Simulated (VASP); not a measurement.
# Sr2B2C (P-3m1) in VASP: relaxation of cell and atoms with PBE

Aim: the relaxation of cell and atoms of Sr2B2C with PBE.

All numbers are computed with VASP 6.6.1; they aren't measurements. Logs are shortened: lines on timing, memory, paths and dates and some standing lists are left out, and cuts for length are marked.

## Step 1: The cell of the first run

It takes space group P-3m1 (No. 164, trigonal). Conventional cell: a = 4.670 Å, b = 4.670 Å, c = 5.356 Å, α = 90.00°, β = 90.00°, γ = 120.00°. Sr (site symmetry 3m) is surrounded by 3 B at 2.76 Å and 3 C at 3.06 Å. Around B (site symmetry 3m) lie 1 B at 1.30 Å. C (site symmetry -3m) has 2 B at 2.03 Å as nearest neighbours.

The cell was built by a generator and needn't be a form met in nature.

## Step 2: Relaxation of cell and atoms, PBE (species swapped into the Na2PtC2 type (P-3m1, No. 164))

Input file INCAR:

```
  PREC = Accurate
  ENCUT = 600
  EDIFF = 1E-6
  ISMEAR = 0
  SIGMA = 0.1
  LREAL = F
  LASPH = T
  NELM = 100
  ALGO = Normal
  ISIF = 3
  LWAVE = F
  LCHARG = F
  GGA = PE
  IBRION = 2
  NSW = 90
  EDIFFG = -0.04
```

Input file KPOINTS:

```
regular mesh
0
Gamma
  6 6 4
```

Input file POSCAR:

```
Sr2B2C
1.0
    4.6702551100      0.0000000000      0.0000000000
   -2.3351275500      4.0445595600      0.0000000000
    0.0000000000      0.0000000000      5.3557737100
Sr B C
2 2 1
Direct
    0.3333333300      0.6666666700      0.7298430200
    0.6666666700      0.3333333300      0.2701569800
    0.0000000000      0.0000000000      0.6217950000
    0.0000000000      0.0000000000      0.3782050000
    0.0000000000      0.0000000000      0.0000000000
```

Potentials or basis: VASP PAW PBE potentials, release 64 (Sr_sv, B, C).

Started as:

```console
$ cat potpaw_PBE.64/Sr_sv/POTCAR potpaw_PBE.64/B/POTCAR potpaw_PBE.64/C/POTCAR > POTCAR
$ mpirun -np 1 vasp_std > vasp.out
```

OUTCAR:

```text
PREC = Accurate
   ENCUT = 600
   EDIFF = 1E-6
   ISMEAR = 0
   LREAL = F
   LASPH = T
   NELM = 100
   ISIF = 3
   GGA = PE
   IBRION = 2
   NSW = 90
   EDIFFG = -0.04

 ion  position               nearest neighbor table
   1  0.333  0.667  0.730-   3 2.76   3 2.76   3 2.76   5 3.06   5 3.06   5 3.06   4 3.29   4 3.29
                             4 3.29   2 3.65   2 3.65   2 3.65   2 3.96   2 3.96   2 3.96
   2  0.667  0.333  0.270-   4 2.76   4 2.76   4 2.76   5 3.06   5 3.06   5 3.06   3 3.29   3 3.29
                             3 3.29   1 3.65   1 3.65   1 3.65   1 3.96   1 3.96   1 3.96
   3  0.000  0.000  0.622-   4 1.30   5 2.03   1 2.76   1 2.76   1 2.76   2 3.29   2 3.29   2 3.29

   4  0.000  0.000  0.378-   3 1.30   5 2.03   2 2.76   2 2.76   2 2.76   1 3.29   1 3.29   1 3.29

   5  0.000  0.000  0.000-   3 2.03   4 2.03   1 3.06   2 3.06   1 3.06   2 3.06   2 3.06   1 3.06

  LATTYP: Found a hexagonal cell.
 ALAT       =     4.6702551100
 C/A-ratio  =     1.1467839730

  Lattice vectors:

 A1 = (   4.6702551100,   0.0000000000,   0.0000000000)
 A2 = (  -2.3351275500,   4.0445595600,   0.0000000000)
 A3 = (   0.0000000000,   0.0000000000,   5.3557737100)

Analysis of symmetry for initial positions (statically):
=====================================================================
 Subroutine PRICEL returns:
 Original cell was already a primitive cell.

 Routine SETGRP: Setting up the symmetry group for a
 hexagonal supercell.

 Subroutine GETGRP returns: Found 12 space group operations
 (whereof 12 operations were pure point group operations)
 out of a pool of 24 trial point group operations.

The static configuration has the point symmetry D_3d.

Analysis of symmetry for dynamics (positions and initial velocities):
=====================================================================
 Subroutine PRICEL returns:
 Original cell was already a primitive cell.

 Routine SETGRP: Setting up the symmetry group for a
 hexagonal supercell.

 Subroutine GETGRP returns: Found 12 space group operations
 (whereof 12 operations were pure point group operations)
 out of a pool of 24 trial point group operations.

The dynamic configuration has the point symmetry D_3d.

 Subroutine INISYM returns: Found 12 space group operations
 (whereof 12 operations are pure point group operations),
 and found     1 'primitive' translations

----------------------------------------------------------------------------------------

                                     Primitive cell

[... 117 lines left out ...]
  Fermi-wavevector in a.u.,A,eV,Ry     =   1.091701  2.063017 16.215588  1.191812
  Thomas-Fermi vector in A             =   2.227952
   LORBIT       =      0    0 simple, 1 ext, 2 COOP (PROOUT), +10 PAW based schemes
   GGA     = PE    functional components
   LHFCALC =     F    Hartree Fock is set to
   AEXX    =    0.0000 exact exchange contribution
   IVDW    =     0    specifies the selected vdW correction
   LEPSILON=     F    determine dielectric tensor
   LRPA    =     F    only Hartree local field effects (RPA)
 conjugate gradient relaxation of ions
 non-spin polarized calculation
 Gauss-broadening in eV      SIGMA  =   0.10
  energy-cutoff  :      600.00
  volume of cell :      101.17
 maximum number of plane-waves:      3399
 NGX is ok and might be reduce to    40
   NGX = 19   NGY = 19   NGZ = 21

--------------------------------------- Ionic step        1  -------------------------------------------

 number of electron      30.0000000 magnetization

 Free energy of the ion-electron system (eV)
  ---------------------------------------------------
  ext. energy  EPLUGINS =         0.00000000
  ---------------------------------------------------
  free energy    TOTEN  =       -21.55022072 eV

  energy without entropy =      -21.54265530  energy(sigma->0) =      -21.54643801

------------------------ aborting loop because EDIFF is reached ----------------------------------------

  FORCE on cell =-STRESS in cart. coord.  units (eV):
  Direction    XX          YY          ZZ          XY          YZ          ZX
  --------------------------------------------------------------------------------------
  -------------------------------------------------------------------------------------
  Total       -0.2427673     -0.2427673     -2.2066432     -0.0000000     -0.0000000     -0.0000000
  in kB       -3.8447376     -3.8447376    -34.9468987     -0.0000000     -0.0000000     -0.0000000
  external PRESSURE =     -14.2121246 kB  Pullay stress =       0.0000000 kB
[... 65 lines left out ...]
--------------------------------------- Ionic step        3  -------------------------------------------

 number of electron      30.0000000 magnetization

 E-fermi :   3.5070     XC(G=0):  -9.2111

 val. band max:        3.4268544233   @ k =   0.3333   0.3333   0.0000
 cond. band min:       3.5091386600   @ k =   0.1667   0.1667   0.0000
 fundamental gap:      0.0822842367
 Fermi energy:         3.5069939189

 k-point     1 :       0.0000    0.0000    0.0000
  band No.  band energies     occupation
      1     -32.0985      2.00000
      2     -32.0208      2.00000
      3     -14.4625      2.00000
      4     -14.2026      2.00000
      5     -14.2026      2.00000
      6     -14.0346      2.00000
[... 549 lines left out ...]
  FREE ENERGIE OF THE ION-ELECTRON SYSTEM (eV)
  ---------------------------------------------------
  free  energy   TOTEN  =       -23.7881282104 eV

  energy  without entropy=      -23.7775384665  energy(sigma->0) =      -23.78283334

[... ionic steps 4 to 27 ...]

--------------------------------------- Ionic step       28  -------------------------------------------

 number of electron      30.0000000 magnetization

------------------------ aborting loop because EDIFF is reached ----------------------------------------
[... 73 lines left out ...]
--------------------------------------- Ionic step       30  -------------------------------------------

 number of electron      30.0000000 magnetization

 Free energy of the ion-electron system (eV)
  ---------------------------------------------------
  ext. energy  EPLUGINS =         0.00000000
  ---------------------------------------------------
  free energy    TOTEN  =       -26.36406667 eV

  energy without entropy =      -26.35764905  energy(sigma->0) =      -26.36085786

 E-fermi :   4.3327     XC(G=0):  -9.5022

 val. band max:        4.2869836274   @ k =   0.3333  -0.0000   0.0000
 cond. band min:       4.3812648058   @ k =   0.5000   0.0000   0.0000
 fundamental gap:      0.0942811783
 Fermi energy:         4.3326598077

 k-point     1 :       0.0000    0.0000    0.0000
  band No.  band energies     occupation
      1     -31.9407      2.00000
      2     -31.8032      2.00000
      3     -14.1920      2.00000
      4     -14.1262      2.00000
      5     -14.1262      2.00000
      6     -13.7778      2.00000
[... 549 lines left out ...]
  FREE ENERGIE OF THE ION-ELECTRON SYSTEM (eV)
  ---------------------------------------------------
  free  energy   TOTEN  =       -26.3640666739 eV

  energy  without entropy=      -26.3576490514  energy(sigma->0) =      -26.36085786

 reached required accuracy - stopping structural energy minimisation
```

OSZICAR:

```text
N       E                     dE             d eps       ncg     rms          rms(c)
DAV:   1     0.169519562962E+03    0.16952E+03   -0.15656E+04   912   0.159E+03
DAV:   2    -0.113326765527E+02   -0.18085E+03   -0.17558E+03  1106   0.308E+02
DAV:   3    -0.257780549524E+02   -0.14445E+02   -0.14088E+02  1498   0.732E+01
DAV:   4    -0.262431954061E+02   -0.46514E+00   -0.46363E+00  1242   0.119E+01
[... 290 lines left out ...]
       N       E                     dE             d eps       ncg     rms          rms(c)
DAV:   1    -0.263640971861E+02   -0.11067E-03   -0.47399E-03   912   0.483E-01    0.495E-02
DAV:   2    -0.263640749360E+02    0.22250E-04   -0.15315E-04  1157   0.895E-02    0.190E-02
DAV:   3    -0.263640667761E+02    0.81599E-05   -0.23649E-05  1417   0.301E-02    0.104E-02
DAV:   4    -0.263640666739E+02    0.10214E-06   -0.29145E-06   920   0.943E-03
  30 F= -.26364067E+02 E0= -.26360858E+02  d E =-.803269E-04
```

Wall time 12 min (1 thread of AMD EPYC 9R45 (Zen 5), shared host); peak memory 0.27 GiB.

Results:

- Free energy: -26.3641 eV
- Relaxed volume: 18.46 Å³/atom
- Relaxed cell: a = 4.875 Å, b = 4.875 Å, c = 4.486 Å, α = 90.00°, β = 90.00°, γ = 120.00°
- Space group after relaxing (to 0.05 Å): P-3m1 (No. 164)
- Energy gained by relaxing: 962.8 meV/atom
- Ionic steps: 30
- Pressure after relaxing: 0.0 GPa
- Largest force after relaxing: 0.022 eV/Å
- Band gap on the k mesh: none (metal or under the smearing width)

Forces in eV/Å, atoms in the order of the input:
```
Sr   0.000  0.000  0.001
Sr   0.000  0.000 -0.001
B    0.000  0.000 -0.022
B    0.000  0.000  0.022
C    0.000  0.000  0.000
```

Step by step:
| step | energy change (eV) | largest force (eV/Å) | pressure (GPa) | volume (Å³) |
| --- | --- | --- | --- | --- |
| 1 | 0.0000 | 12.9061 | -1.42 | 101.17 |
| 2 | -1.3934 | 5.4119 | 4.62 | 98.55 |
| 3 | -2.2379 | 0.7412 | -10.31 | 99.89 |
| 4 | -1.0515 | 19.2312 | 28.63 | 81.64 |
| 5 | -3.4938 | 0.7943 | -8.01 | 95.29 |
| 6 | -4.0193 | 1.7695 | -4.57 | 92.50 |
| 7 | -4.2286 | 4.0632 | 1.80 | 89.09 |
| 8 | -4.2344 | 3.4439 | 0.14 | 89.83 |
| 9 | -4.4142 | 5.2857 | 2.26 | 89.50 |
| 10 | -4.6862 | 0.6242 | 0.27 | 89.66 |
| 11 | -4.6865 | 0.6209 | 0.30 | 89.66 |
| 12 | -4.7414 | 0.5304 | 1.79 | 89.97 |
| 13 | -4.7462 | 0.4774 | 2.47 | 90.09 |
| 14 | -4.7767 | 0.3502 | 1.57 | 91.61 |
| 15 | -4.7933 | 0.1456 | 0.15 | 94.11 |
| 16 | -4.7935 | 0.1671 | 0.30 | 93.84 |
| 17 | -4.8027 | 0.1636 | -0.56 | 93.99 |
| 18 | -4.8029 | 0.1631 | -0.68 | 94.01 |
| 19 | -4.8060 | 0.1532 | -0.46 | 93.53 |
| 20 | -4.8072 | 0.3171 | -0.23 | 93.02 |
| 21 | -4.8092 | 0.2294 | -0.09 | 92.69 |
| 22 | -4.8114 | 0.0916 | 0.35 | 91.71 |
| 23 | -4.8114 | 0.0947 | 0.31 | 91.79 |
| 24 | -4.8119 | 0.0847 | 0.24 | 91.87 |
| 25 | -4.8129 | 0.0614 | 0.03 | 92.09 |
| 26 | -4.8127 | 0.1338 | -0.42 | 92.55 |
| 27 | -4.8132 | 0.0944 | -0.18 | 92.30 |
| 28 | -4.8136 | 0.0299 | -0.13 | 92.32 |
| 29 | -4.8138 | 0.0596 | -0.06 | 92.34 |
| 30 | -4.8138 | 0.0217 | -0.02 | 92.32 |

Final structure:
```yaml
crystal:
  lattice:
    - [4.87484, 0.00000, 0.00000]
    - [-2.43742, 4.22174, 0.00000]
    - [0.00000, 0.00000, 4.48570]
  atoms:
    - { symbol: Sr, position: [0.33333, 0.66667, 0.77295] }
    - { symbol: Sr, position: [0.66667, 0.33333, 0.22705] }
    - { symbol: B, position: [0.00000, 0.00000, 0.67584] }
    - { symbol: B, position: [0.00000, 0.00000, 0.32416] }
    - { symbol: C, position: [0.00000, 0.00000, 0.00000] }
```

Levels at points of the mesh, in eV from the Fermi level:
```csv
k point,band 13,band 14,band 15,band 16,band 17,band 18
"(0.00, 0.00, 0.00)",-4.87,-1.02,-0.13,0.91,0.91,1.27
"(0.50, 0.00, 0.00)",-4.43,-1.13,0.05,0.07,1.62,1.68
"(0.00, 0.00, 0.50)",-4.02,-2.71,-2.71,0.60,1.30,2.33
"(0.50, 0.00, 0.50)",-3.59,-3.01,-2.23,1.42,1.46,2.00
```
